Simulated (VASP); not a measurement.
```yaml
crystal:
  lattice:
    - [1.81048, -3.25322, 0.00000]
    - [1.81048, 3.25322, 0.00000]
    - [0.00000, 0.00000, 5.69948]
  atoms:
    - { symbol: Mn, position: [0.00000, 0.00000, 0.50000], spin: 3.6 }
    - { symbol: Mn, position: [0.00000, 0.00000, 0.00000], spin: 3.6 }
    - { symbol: As, position: [0.33333, 0.66667, 0.25000] }
    - { symbol: As, position: [0.69258, 0.35925, 0.75000] }
```

These are PBE GGA, VASP's PBE PAW potentials (set 64) (plane waves; VASP 6.6.1) values and carry that method's errors. Numerical set-up: 400 eV cut-off, 11×11×6 Monkhorst-Pack mesh, first-order Methfessel-Paxton smearing of 0.10 eV, potentials Mn_pv As.

The moments were started parallel, and other spin orders were not tried in this run.

Task: Which forces act on the atoms, in eV/Å?

Result: 
| atom | Fx | Fy | Fz |
|---|---|---|---|
| Mn1 | 0.301 | 0.031 | -0.040 |
| Mn2 | 0.301 | 0.031 | 0.040 |
| As3 | 0.059 | 0.170 | 0.000 |
| As4 | -0.661 | -0.233 | 0.000 |

Task: Give the stress tensor in GPa (positive for a compressed cell).

Result: 
```
-0.50   1.16   0.00
 1.16  -3.81   0.00
 0.00   0.00  -5.21
```
The pressure is its mean diagonal, -3.17 GPa.

The compound is MnAs in the NiAs type structure. The cell was not relaxed at this level, atoms are displaced from their ideal sites. The run is one of a series of settings (KPOINTS 11×11×6 Monkhorst-Pack mesh against the base run), some of them coarse on purpose.
